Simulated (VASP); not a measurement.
Given:

```
MnRbF3
1.0
    4.14655     0.00000     0.00000
    0.00000     4.14655     0.00000
    0.00000     0.00000     4.14655
Rb Mn F
1 1 3
Cartesian
  0.00000   0.00000   0.00000
  2.07328   2.07328   2.07328
  2.07328   0.00000   2.07328
  0.00000   2.07328   2.07328
  2.07328   2.07328   0.00000
```

Level of theory: PBEsol GGA, VASP's PBE PAW potentials (set 64) (plane waves; VASP). Settings: 400 eV cut-off, 7×7×7 Γ-centred mesh, Fermi-Dirac smearing of 0.050 eV, potentials Rb_sv Mn_pv F.

At this cut-off the stress carries a Pulay error, which pulls relaxed volumes low. Energy and stress use the plane-wave basis of the starting cell. The run has a spin-polarised start. With one Mn per cell the order is ferromagnetic, whereas real RbMnF3 orders antiferromagnetically. Other spin orders were not tried in this run.

**Question.** The ions, cell shape and volume are relaxed. What does this cell relax into?

**Answer.** 
```
MnRbF3
1.0
    4.11069     0.00000     0.00000
    0.00000     4.11069     0.00000
    0.00000     0.00000     4.11069
Rb Mn F
1 1 3
Cartesian
  0.00000   0.00000   0.00000
  2.05534   2.05534   2.05534
  2.05534   0.00000   2.05534
  0.00000   2.05534   2.05534
  2.05534   2.05534   0.00000
```
Space group Pm-3m (221), at a tolerance of 0.03 Å. The cell ends with 5.00 μB, on the sites 0.00 4.55 0.07 0.07 0.07 μB.

**Question.** How do energy and volume change from the first to the last step?

**Answer.** The energy (σ→0) changes by -4.1 meV/atom and the volume by -2.6 %, in 3 ionic steps.

```json
[
 {"step": "1", "E(σ→0) (eV)": "-29.1319", "max force (eV/Å)": "0.000", "pressure (GPa)": "-3.55", "volume (Å³)": "71.30"},
 {"step": "2", "E(σ→0) (eV)": "-29.1406", "max force (eV/Å)": "0.000", "pressure (GPa)": "2.84", "volume (Å³)": "68.08"},
 {"step": "3", "E(σ→0) (eV)": "-29.1526", "max force (eV/Å)": "0.000", "pressure (GPa)": "-0.01", "volume (Å³)": "69.46"}
]
```

The structure comes from a computed database's RbMnF3 entry (Pm-3m); how it stands against other phases isn't given here. This run relaxes it. Symmetry was kept, so distortions that lower it aren't found. The run is one of a series of settings (EDIFFG = -0.01, IBRION = 2, ISIF = 3, NSW = 50 against the base run), some of them coarse on purpose.
